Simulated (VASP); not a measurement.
# EuMg (Pm-3m) in VASP: single point with PBEsol

Aim: the single point of EuMg with PBEsol.

Everything below comes from runs of VASP 6.6.1. Logs are shortened: lines on timing, memory, paths and dates and some standing lists are left out, and cuts for length are marked.

## (1) The cell of the first run

Symmetry: Pm-3m, No. 221, cubic system. Conventional cell: a = 3.897 Å, b = 3.897 Å, c = 3.897 Å, α = 90.00°, β = 90.00°, γ = 90.00°. Within 4.4 Å of Eu (site symmetry m-3m) lie 8 Mg at 3.37 Å and 6 Eu at 3.90 Å. Within 4.4 Å of Mg (site symmetry m-3m) lie 8 Eu at 3.37 Å and 6 Mg at 3.90 Å.

## (2) Single point, PBEsol, collinear spin, ferromagnetic start (29.59 Å³/atom)

Contents of INCAR:

```
SYSTEM = EuMg
  PREC = Accurate
  ENCUT = 600
  EDIFF = 1E-6
  ISMEAR = 0
  SIGMA = 0.05
  LREAL = .FALSE.
  LASPH = .TRUE.
  NELM = 200
  ALGO = Normal
  ISIF = 2
  LWAVE = .FALSE.
  LCHARG = .TRUE.
  ISPIN = 2
  MAGMOM = 7.55 0
  LORBIT = 11
  LMAXMIX = 6
  GGA = PS
  LELF = .TRUE.
  LVHAR = .TRUE.
  NBANDS = 20
  GGA_COMPAT = .FALSE.
```

Contents of KPOINTS:

```
Automatic mesh
0
G
  8 8 8
  0 0 0
```

Contents of POSCAR:

```
EuMg
1.0
    3.8967549279      0.0000000000      0.0000000000
    0.0000000000      3.8967549279      0.0000000000
    0.0000000000      0.0000000000      3.8967549279
Eu Mg
1 1
Direct
    0.0000000000      0.0000000000      0.0000000000
    0.5000000000      0.5000000000      0.5000000000
```

Potentials or basis: VASP PAW PBE potentials, release 64 (Eu, Mg).

The run is started by

```sh
> cat potpaw_PBE.64/Eu/POTCAR potpaw_PBE.64/Mg/POTCAR > POTCAR
> mpirun -np 1 vasp_std > vasp.out
```

OUTCAR:

```text
SYSTEM = EuMg
   PREC = Accurate
   ENCUT = 600
   EDIFF = 1E-6
   ISMEAR = 0
   LREAL = .FALSE.
   LASPH = .TRUE.
   NELM = 200
   ISIF = 2
   ISPIN = 2
   LORBIT = 11
   GGA = PS

 ion  position               nearest neighbor table
   1  0.000  0.000  0.000-   2 3.37   2 3.37   2 3.37   2 3.37   2 3.37   2 3.37   2 3.37   2 3.37

   2  0.500  0.500  0.500-   1 3.37   1 3.37   1 3.37   1 3.37   1 3.37   1 3.37   1 3.37   1 3.37

  LATTYP: Found a simple cubic cell.
 ALAT       =     3.8967549279

  Lattice vectors:

 A1 = (   3.8967549279,   0.0000000000,   0.0000000000)
 A2 = (   0.0000000000,   3.8967549279,   0.0000000000)
 A3 = (   0.0000000000,   0.0000000000,   3.8967549279)

Analysis of symmetry for initial positions (statically):
=====================================================================
 Subroutine PRICEL returns:
 Original cell was already a primitive cell.

 Routine SETGRP: Setting up the symmetry group for a
 simple cubic supercell.

 Subroutine GETGRP returns: Found 48 space group operations
 (whereof 48 operations were pure point group operations)
 out of a pool of 48 trial point group operations.

The static configuration has the point symmetry O_h .

Analysis of symmetry for dynamics (positions and initial velocities):
=====================================================================
 Subroutine PRICEL returns:
 Original cell was already a primitive cell.

 Routine SETGRP: Setting up the symmetry group for a
 simple cubic supercell.

 Subroutine GETGRP returns: Found 48 space group operations
 (whereof 48 operations were pure point group operations)
 out of a pool of 48 trial point group operations.

The dynamic configuration has the point symmetry O_h .

Analysis of structural, dynamic, and magnetic symmetry:
=====================================================================
 Subroutine PRICEL returns:
 Original cell was already a primitive cell.

 Routine SETGRP: Setting up the symmetry group for a
 simple cubic supercell.

 Subroutine GETGRP returns: Found 48 space group operations
 (whereof 48 operations were pure point group operations)
 out of a pool of 48 trial point group operations.

The overall configuration has the point symmetry O_h .

 Subroutine INISYM returns: Found 48 space group operations
 (whereof 48 operations are pure point group operations),
 and found     1 'primitive' translations

----------------------------------------------------------------------------------------

                                     Primitive cell

  volume of cell :      59.1711

  direct lattice vectors                    reciprocal lattice vectors
     3.896754928  0.000000000  0.000000000     0.256623785  0.000000000  0.000000000
     0.000000000  3.896754928  0.000000000     0.000000000  0.256623785  0.000000000
     0.000000000  0.000000000  3.896754928     0.000000000  0.000000000  0.256623785

  length of vectors
     3.896754928  3.896754928  3.896754928     0.256623785  0.256623785  0.256623785

  position of ions in fractional coordinates (direct lattice)
     0.000000000  0.000000000  0.000000000
     0.500000000  0.500000000  0.500000000

  ion indices of the primitive-cell ions
   primitive index   ion index
                 1           1
                 2           2

----------------------------------------------------------------------------------------

 KPOINTS: Automatic mesh

Automatic generation of k-mesh.
 Grid dimensions read from file:
 generate k-points for:    8    8    8

 Generating k-lattice:

  Cartesian coordinates                     Fractional coordinates (reciprocal lattice)
     0.032077973  0.000000000  0.000000000     0.125000000  0.000000000  0.000000000
     0.000000000  0.032077973  0.000000000     0.000000000  0.125000000  0.000000000
     0.000000000  0.000000000  0.032077973     0.000000000  0.000000000  0.125000000

  Length of vectors
     0.032077973  0.032077973  0.032077973

  Shift w.r.t. Gamma in fractional coordinates (k-lattice)
     0.000000000  0.000000000  0.000000000

 Subroutine IBZKPT returns following result:
 ===========================================

 Found     35 irreducible k-points:

 Following reciprocal coordinates:
            Coordinates               Weight
  0.000000  0.000000  0.000000      1.000000
  0.125000  0.000000  0.000000      6.000000
  0.250000  0.000000  0.000000      6.000000
  0.375000  0.000000  0.000000      6.000000
  0.500000  0.000000  0.000000      3.000000
  0.125000  0.125000  0.000000     12.000000
[... 16 lines left out ...]
  0.375000  0.375000  0.125000     24.000000
  0.500000  0.375000  0.125000     24.000000
 [... further k-points ...]
   k-points           NKPTS =     35   k-points in BZ     NKDIM =     35   number of bands    NBANDS=     20
   number of dos      NEDOS =    301   number of ions     NIONS =      2
   total plane-waves  NPLWV =  32768
   dimension x,y,z NGX =    32 NGY =   32 NGZ =   32
   dimension x,y,z NGXF=    64 NGYF=   64 NGZF=   64
   ions per type =               1   1
   NGX,Y,Z   is equivalent  to a cutoff of  13.65, 13.65, 13.65 a.u.
   NGXF,Y,Z  is equivalent  to a cutoff of  27.30, 27.30, 27.30 a.u.
 SYSTEM =  EuMg
   PREC   = accura    normal or accurate (medium, high low for compatibility)
   ISTART =      0    job   : 0-new  1-cont  2-samecut
   ICHARG =      2    charge: 1-file 2-atom 10-const
   ISPIN  =      2    spin polarized calculation?
   LNONCOLLINEAR =      F non collinear calculations
   LSORBIT =      F    spin-orbit coupling
   LASPH  =      T    aspherical Exc in radial PAW
   ENCUT  =  600.0 eV  44.10 Ry    6.64 a.u.   7.78  7.78  7.78*2*pi/ulx,y,z
   NELM   =    200;   NELMIN=  2; NELMDL= -5     # of ELM steps
   EDIFF  = 0.1E-05   stopping-criterion for ELM
   LREAL  =      F    real-space projection
   EDIFFG = 0.1E-04   stopping-criterion for IOM
   NSW    =      0    number of steps for IOM
   IBRION =     -1    ionic relax: 0-MD 1-quasi-New 2-CG
   NFREE  =      0    steps in history (QN), initial steepest desc. (CG)
   ISIF   =      2    stress and relaxation
   ISYM   =      2    0-nonsym 1-usesym 2-fastsym
   POTIM  = 0.5000    time-step for ionic-motion
   TEBEG  =    0.0;   TEEND  =   0.0 temperature during run
   PSTRESS=    0.0 pullay stress
   NELECT =      19.0000    total number of electrons
   NUPDOWN=      -1.0000    fix difference up-down
   EMIN   =  10.00;   EMAX   =-10.00  energy-range for DOS
   EFERMI =   0.00;   METHOD = LEGACY
   ISMEAR =     0;   SIGMA  =   0.05  broadening in eV -4-tet -1-fermi 0-gaus
   EFERMI_NEDOS =   21; number of points for ismear=-14 and -15
   IALGO  =     38    algorithm
   IMIX   =      4    mixing-type and parameters
     AMIX     =   0.40;   BMIX     =  1.00
     AMIX_MAG =   1.60;   BMIX_MAG =  1.00
  volume/ion in A,a.u.               =      29.59       199.65
  Fermi-wavevector in a.u.,A,eV,Ry     =   1.121045  2.118467 17.099003  1.256741
  Thomas-Fermi vector in A             =   2.257695
   LORBIT       =     11    0 simple, 1 ext, 2 COOP (PROOUT), +10 PAW based schemes
   GGA     = PS    functional components
   LHFCALC =     F    Hartree Fock is set to
   AEXX    =    0.0000 exact exchange contribution
   IVDW    =     0    specifies the selected vdW correction
   LEPSILON=     F    determine dielectric tensor
   LRPA    =     F    only Hartree local field effects (RPA)
 spin polarized calculation
 Gauss-broadening in eV      SIGMA  =   0.05
  energy-cutoff  :      600.00
  volume of cell :       59.17
 maximum number of plane-waves:      2000
 NGX is ok and might be reduce to    32
   NGX = 15   NGY = 15   NGZ = 15

 number of electron      19.0000006 magnetization       7.2453689

 Free energy of the ion-electron system (eV)
  ---------------------------------------------------
  ext. energy  EPLUGINS =         0.00000000
  ---------------------------------------------------
  free energy    TOTEN  =       -13.60958042 eV

  energy without entropy =      -13.60724769  energy(sigma->0) =      -13.60841405

 E-fermi :   2.4094     XC(G=0):  -9.1800

 val. band max:        2.4046442854   @ k =   0.3750   0.3750   0.2500
 cond. band min:       2.4148324489   @ k =   0.2500   0.2500   0.1250
 fundamental gap:      0.0101881635
 Fermi energy:         2.4094263765

 spin component 1

 k-point     1 :       0.0000    0.0000    0.0000
  band No.  band energies     occupation
      1     -38.9607      1.00000
      2     -17.6212      1.00000
      3     -17.6212      1.00000
      4     -17.6212      1.00000
      5      -3.0919      1.00000
      6       2.0633      1.00000
[... 12 lines left out ...]
     19       7.0503      0.00000
     20       7.0503      0.00000
[... 507 lines left out ...]
 k-point    24 :       0.5000    0.3750    0.1250
  band No.  band energies     occupation
      1     -38.9380      1.00000
      2     -17.8478      1.00000
      3     -17.8070      1.00000
      4     -17.6141      1.00000
      5      -0.1290      1.00000
      6       1.3613      1.00000
[... 12 lines left out ...]
     19       8.0339      0.00000
     20       8.5887      0.00000

 [... further k-points ...]

 spin component 2

 k-point     1 :       0.0000    0.0000    0.0000
  band No.  band energies     occupation
      1     -35.8904      1.00000
      2     -15.3402      1.00000
      3     -15.3402      1.00000
      4     -15.3402      1.00000
      5      -2.6544      1.00000
      6       3.0597      0.00000
[... 12 lines left out ...]
     19       8.1297      0.00000
     20       8.1297      0.00000
[... 507 lines left out ...]
 k-point    24 :       0.5000    0.3750    0.1250
  band No.  band energies     occupation
      1     -35.8610      1.00000
      2     -15.6233      1.00000
      3     -15.5716      1.00000
      4     -15.3287      1.00000
      5       0.2503      1.00000
      6       2.0256      1.00000
[... 12 lines left out ...]
     19       9.3479      0.00000
     20       9.7141      0.00000

 [... further k-points ...]
[... 5 lines left out ...]
  --------------------------------------------------------------------------------------
  -------------------------------------------------------------------------------------
  Total        0.2251070      0.2251070      0.2251070      0.0000000     -0.0000000      0.0000000
  in kB        6.0952321      6.0952321      6.0952321      0.0000000     -0.0000000      0.0000000
  external PRESSURE =       6.0952321 kB  Pullay stress =       0.0000000 kB

 VOLUME and BASIS-vectors are now :
 -----------------------------------------------------------------------------
  energy-cutoff  :      600.00
  volume of cell :       59.17
      direct lattice vectors                 reciprocal lattice vectors
     3.896754928  0.000000000  0.000000000     0.256623785  0.000000000  0.000000000
     0.000000000  3.896754928  0.000000000     0.000000000  0.256623785  0.000000000
     0.000000000  0.000000000  3.896754928     0.000000000  0.000000000  0.256623785

 POSITION                                       TOTAL-FORCE (eV/Angst)
 -----------------------------------------------------------------------------------
      0.00000      0.00000      0.00000         0.000000      0.000000      0.000000
      1.94838      1.94838      1.94838         0.000000      0.000000      0.000000
 -----------------------------------------------------------------------------------
    total drift:                                0.000000      0.000000      0.000000

  FREE ENERGIE OF THE ION-ELECTRON SYSTEM (eV)
  ---------------------------------------------------
  free  energy   TOTEN  =       -13.6095804156 eV

  energy  without entropy=      -13.6072476914  energy(sigma->0) =      -13.60841405

 total charge

# of ion       s       p       d       f       tot
--------------------------------------------------
    1        2.068   5.687   0.372   6.592  14.719
    2        0.247   0.117   0.008   0.000   0.371
--------------------------------------------------
tot          2.315   5.803   0.380   6.592  15.091

 magnetization (x)

# of ion       s       p       d       f       tot
--------------------------------------------------
    1       -0.001  -0.087   0.129   6.584   6.626
    2       -0.007   0.011   0.003   0.000   0.007
--------------------------------------------------
tot         -0.007  -0.076   0.132   6.584   6.633
```

Run time: 2 min. Hardware: 1 thread of Intel Xeon 8481C, shared host; peak memory 0.27 GiB.

Results:

```
Free energy                                           : -13.6096 eV
Pressure                                              : 0.6 GPa
Net moment                                            : 7.25 μB per cell
Site moments                                          : Eu +6.63; Mg +0.01 μB
Valence electrons inside the program's atomic spheres : Eu 14.72; Mg 0.37
```

Levels at points of the mesh, in eV from the Fermi level:
Spin up:
| k point | band 9 | band 10 | band 11 | band 12 | band 13 | band 14 | band 15 | band 16 | band 17 | band 18 |
| --- | --- | --- | --- | --- | --- | --- | --- | --- | --- | --- |
| (0.00, 0.00, 0.00) | -0.32 | -0.32 | -0.32 | -0.29 | -0.17 | -0.17 | 4.10 | 4.10 | 4.10 | 4.64 |
| (0.50, 0.00, 0.00) | -0.32 | -0.32 | -0.32 | -0.24 | -0.24 | 0.68 | 1.69 | 1.69 | 4.47 | 5.52 |
| (0.50, 0.50, 0.00) | -0.35 | -0.35 | -0.34 | -0.24 | -0.23 | 0.38 | 0.38 | 2.41 | 2.41 | 5.64 |
| (0.50, 0.50, 0.50) | -0.35 | -0.35 | -0.35 | -0.24 | -0.24 | -0.24 | 1.76 | 3.78 | 3.78 | 3.78 |
Spin down:
| k point | band 2 | band 3 | band 4 | band 5 | band 6 | band 7 | band 8 | band 9 | band 10 | band 11 |
| --- | --- | --- | --- | --- | --- | --- | --- | --- | --- | --- |
| (0.00, 0.00, 0.00) | -17.75 | -17.75 | -17.75 | -5.06 | 0.65 | 0.65 | 3.78 | 3.78 | 3.78 | 4.25 |
| (0.50, 0.00, 0.00) | -18.09 | -17.72 | -17.72 | -2.30 | -2.23 | 1.65 | 2.40 | 2.40 | 3.63 | 4.16 |
| (0.50, 0.50, 0.00) | -18.03 | -18.03 | -17.69 | -2.30 | 0.48 | 0.60 | 0.60 | 3.28 | 3.28 | 4.08 |
| (0.50, 0.50, 0.50) | -17.99 | -17.99 | -17.99 | -0.77 | -0.77 | -0.77 | 1.17 | 3.99 | 3.99 | 3.99 |

Caveat: the PAW data sets were made with another functional, which shifts forces and pressure a little; spin-orbit coupling is left out, which moves the levels of the heavy elements; semilocal functionals describe open f shells poorly, which spoils levels, moments and volumes.
